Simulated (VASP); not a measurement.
All values below come from PBEsol GGA, VASP's PBE PAW potentials (set 64) (plane waves; VASP).

VASP ran on this input.

INCAR:
```
SYSTEM=Na2O
PREC=Accurate; ENCUT=520; LREAL=.False.
LASPH=.True.
EDIFF=1E-6; NELM=100; ALGO=Normal
ISMEAR=0; SIGMA=0.05
GGA=PS
IBRION=2; NSW=60; ISIF=3
EDIFFG=-0.01
LWAVE=.False.; LCHARG=.False.
```

### POSCAR
```
Na2O
1.0
  0.0000000000   2.7750000000   2.7750000000
  2.7750000000   0.0000000000   2.7750000000
  2.7750000000   2.7750000000   0.0000000000
Na O
2 1
Direct
  0.2500000000   0.2500000000   0.2500000000
  0.7500000000   0.7500000000   0.7500000000
  0.0000000000   0.0000000000   0.0000000000
```

File KPOINTS:
```
Regular mesh
0
G
8 8 8
```

POTCAR, in this order: Na_pv O (PBE.64 set). Program: vasp_std.

What VASP printed:

### OSZICAR
```
       N       E                     dE             d eps       ncg     rms          rms(c)
DAV:   1     0.160468933128E+03    0.16047E+03   -0.11261E+04   812   0.178E+03
DAV:   2    -0.815222218389E+00   -0.16128E+03   -0.15461E+03   908   0.402E+02
DAV:   3    -0.142808681576E+02   -0.13466E+02   -0.13317E+02   896   0.113E+02
DAV:   4    -0.145335968044E+02   -0.25273E+00   -0.25262E+00   986   0.165E+01
DAV:   5    -0.145364082650E+02   -0.28115E-02   -0.28114E-02   908   0.182E+00    0.863E+00
DAV:   6    -0.119154227587E+02    0.26210E+01   -0.15153E+01   972   0.338E+01    0.460E+00
DAV:   7    -0.117230070638E+02    0.19242E+00   -0.90568E-01   824   0.647E+00    0.171E+00
DAV:   8    -0.116631731832E+02    0.59834E-01   -0.19317E-01   836   0.477E+00    0.459E-01
DAV:   9    -0.116579820723E+02    0.51911E-02   -0.12194E-02  1206   0.146E+00    0.130E-01
DAV:  10    -0.116587320958E+02   -0.75002E-03   -0.19226E-03   824   0.362E-01    0.300E-02
DAV:  11    -0.116587218189E+02    0.10277E-04   -0.12382E-04  1016   0.109E-01    0.141E-02
DAV:  12    -0.116587206083E+02    0.12106E-05   -0.15257E-05   878   0.548E-02    0.530E-03
DAV:  13    -0.116587207066E+02   -0.98335E-07   -0.27898E-06   900   0.114E-02
   1 F= -.11658721E+02 E0= -.11658721E+02  d E =-.116587E+02
       N       E                     dE             d eps       ncg     rms          rms(c)
DAV:   1    -0.116668582121E+02   -0.81376E-02   -0.16594E-01   926   0.732E+00    0.640E-01
DAV:   2    -0.116609828271E+02    0.58754E-02   -0.31284E-02   812   0.150E+00    0.263E-01
DAV:   3    -0.116598564263E+02    0.11264E-02   -0.31787E-03  1004   0.644E-01    0.144E-01
DAV:   4    -0.116594383059E+02    0.41812E-03   -0.40693E-04   986   0.416E-01    0.162E-02
DAV:   5    -0.116594152800E+02    0.23026E-04   -0.33948E-05   992   0.106E-01    0.478E-03
DAV:   6    -0.116594128787E+02    0.24013E-05   -0.29594E-06   464   0.289E-02    0.106E-03
DAV:   7    -0.116594129110E+02   -0.32297E-07   -0.26883E-07   412   0.829E-03
   2 F= -.11659413E+02 E0= -.11659413E+02  d E =-.692204E-03
       N       E                     dE             d eps       ncg     rms          rms(c)
DAV:   1    -0.116605501273E+02   -0.11372E-02   -0.23547E-02   926   0.277E+00    0.240E-01
DAV:   2    -0.116597211785E+02    0.82895E-03   -0.43963E-03   812   0.564E-01    0.985E-02
DAV:   3    -0.116595627822E+02    0.15840E-03   -0.44407E-04  1004   0.242E-01    0.540E-02
DAV:   4    -0.116595042008E+02    0.58581E-04   -0.57350E-05   980   0.156E-01    0.603E-03
DAV:   5    -0.116595009145E+02    0.32864E-05   -0.46344E-06   836   0.392E-02    0.175E-03
DAV:   6    -0.116595005329E+02    0.38163E-06   -0.39573E-07   424   0.111E-02
   3 F= -.11659501E+02 E0= -.11659501E+02  d E =-.779826E-03
```

OUTCAR:
```
------------------------ aborting loop because EDIFF is reached ----------------------------------------
  FORCE on cell =-STRESS in cart. coord.  units (eV):
  Direction    XX          YY          ZZ          XY          YZ          ZX
  --------------------------------------------------------------------------------------
  Total       -0.0105115     -0.0105115     -0.0105115      0.0000000      0.0000000     -0.0000000
  in kB       -0.3979711     -0.3979711     -0.3979711      0.0000000      0.0000000     -0.0000000
  external PRESSURE =      -0.3979711 kB  Pullay stress =       0.0000000 kB
  volume of cell :       42.32
      direct lattice vectors                 reciprocal lattice vectors
     0.000000000  2.765866429  2.765866429    -0.180775179  0.180775179  0.180775179
     2.765866429 -0.000000000  2.765866429     0.180775179 -0.180775179  0.180775179
     2.765866429  2.765866429  0.000000000     0.180775179  0.180775179 -0.180775179
 POSITION                                       TOTAL-FORCE (eV/Angst)
 -----------------------------------------------------------------------------------
      1.38293      1.38293      1.38293        -0.000000     -0.000000     -0.000000
      4.14880      4.14880      4.14880         0.000000      0.000000      0.000000
      0.00000      0.00000      0.00000        -0.000000     -0.000000      0.000000
 -----------------------------------------------------------------------------------
    total drift:                                0.000000     -0.000000      0.000000
  FREE ENERGIE OF THE ION-ELECTRON SYSTEM (eV)
  ---------------------------------------------------
  free  energy   TOTEN  =       -11.6595005329 eV

  energy  without entropy=      -11.6595005329  energy(sigma->0) =      -11.65950053

 reached required accuracy - stopping structural energy minimisation
```
(Selected blocks of OUTCAR.)

CONTCAR:
```
Na2O
   1.00000000000000
     0.0000000000000000    2.7658664290270396    2.7658664290270396
     2.7658664290270396   -0.0000000000000000    2.7658664290270396
     2.7658664290270396    2.7658664290270396    0.0000000000000000
  Na              O
     2     1
Direct
     0.2500000000000000    0.2500000000000000    0.2500000000000000
     0.7500000000000000    0.7500000000000000    0.7500000000000000
     0.0000000000000000    0.0000000000000000    0.0000000000000000
```

The compound is Na2O in the antifluorite structure. This run relaxes it. Symmetry was kept, so distortions that lower it aren't found.
